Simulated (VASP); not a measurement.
Method: PBEsol GGA, VASP's PBE PAW potentials (set 64) (plane waves; VASP).

VASP ran on this input.

**POSCAR**
```
ZnSe
1
    0.0000000000     2.6419030234     2.6419030234
    2.6419030234    -0.0000000000     2.6419030234
    2.6419030234     2.6419030234    -0.0000000000
Zn Se
1 1
Direct
  0.0000000000   1.0000000000   0.0000000000
  0.2500000000   0.2500000000   0.2500000000
```

**INCAR**
```
# general
SYSTEM  = ZnSe
PREC    = Accurate
ENCUT   = 500
LREAL   = F
LASPH   = T

# electronic loop
EDIFF   = 1E-6
NELM    = 100
ALGO    = Normal
LMAXMIX = 4

# smearing
ISMEAR  = 0
SIGMA   = 0.05

# functional
GGA     = PS

# ions
IBRION  = 2
NSW     = 40
ISIF    = 3
EDIFFG  = -0.02
PSTRESS = 200

# output
LWAVE   = F
LCHARG  = F
```

KPOINTS:
```
Automatic mesh
0
Gamma
9 9 9
0 0 0
```

POTCAR, in this order: Zn Se (PBE.64 set). Program: vasp_std.

**Question.** Estimate the energy per atom (σ→0, without the pressure–volume term), band gap (on the k-mesh).

**Answer.** 
```yaml
energy per atom (σ→0): -3.179 eV/atom
band gap (on the k-mesh): 2.07 eV
```

**OSZICAR**
```
...
DAV:   6    -0.638782503872E+01    0.31654E+00   -0.92692E-01  1105   0.386E+01    0.544E+00
DAV:   7    -0.636244046525E+01    0.25385E-01   -0.29651E-01   965   0.635E+00    0.230E+00
DAV:   8    -0.635898375372E+01    0.34567E-02   -0.55721E-03  1349   0.113E+00    0.561E-01
DAV:   9    -0.635847426745E+01    0.50949E-03   -0.12209E-03  1068   0.573E-01    0.650E-02
DAV:  10    -0.635848828156E+01   -0.14014E-04   -0.33078E-04  1302   0.260E-01    0.303E-02
DAV:  11    -0.635848544744E+01    0.28341E-05   -0.30449E-05  1112   0.714E-02    0.605E-03
DAV:  12    -0.635848533888E+01    0.10856E-06   -0.60272E-06  1055   0.277E-02
   1 F= -.17548594E+01 E0= -.17548594E+01  d E =-.175486E+01
```

The compound is ZnSe in the zinc blende structure. It was relaxed first under an external pressure of 20 GPa, where real ZnSe takes the rock-salt structure instead. F and E0 in the last line of OSZICAR include the pressure–volume term, so they are enthalpies of the cell.
